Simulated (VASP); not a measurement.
TiO2 (anatase) is relaxed at rising pressure, each step from the one before. Symmetry mostly holds the structure type, and other phases were not tried. The k-mesh is the same at all pressures shown.

TiO2 is modelled in the tetragonal space group I4₁/amd, origin choice 1 (No. 141), the anatase structure, Pearson symbol tI12. Conventional cell: a = b = 3.777 Å, c = 9.532 Å, α = β = γ = 90.00°. Ti on 4a sees 6 O at 1.930–1.983 Å. O on 8e has 3 Ti at 1.930–1.983 Å. (Neighbours: up to the widest gap in distance over summed covalent radii, below 1.35, at either atom; cation-cation and far metal-metal contacts left out.)
(The calculation used a cell of 6 atoms; values per cell refer to that cell.)

Computed with PBEsol GGA, VASP's PBE PAW potentials (set 64) (plane waves; VASP). Numerical set-up: 620 eV cut-off, 8×8×8 Γ-centred mesh, Gaussian smearing of 0.050 eV, potentials Ti_sv O.

| P (GPa) | V (Å³/atom) | H − H(0) (eV/atom) | space group | k-mesh |
|---|---|---|---|---|
| 0 | 11.33 | 0.000 | I4_1/amd | 8×8×8 |
| 5 | 11.04 | 0.350 | I4_1/amd | 8×8×8 |
| 10 | ___ | ___ | I4_1/amd | 8×8×8 |
| 20 | 10.26 | 1.346 | I4_1/amd | 8×8×8 |
| 45 | ___ | ___ | I4_1/amd | 8×8×8 |

Task: Some entries are withheld; supply them.

Result: 
- 10, V (Å³/atom): 10.75
- 10, H − H(0) (eV/atom): 0.690
- 45, V (Å³/atom): 9.24
- 45, H − H(0) (eV/atom): 2.865

Pressures at which the relaxation failed are left out.

The compound is TiO2 in the anatase structure, one of several forms; rutile is the usual stable one.
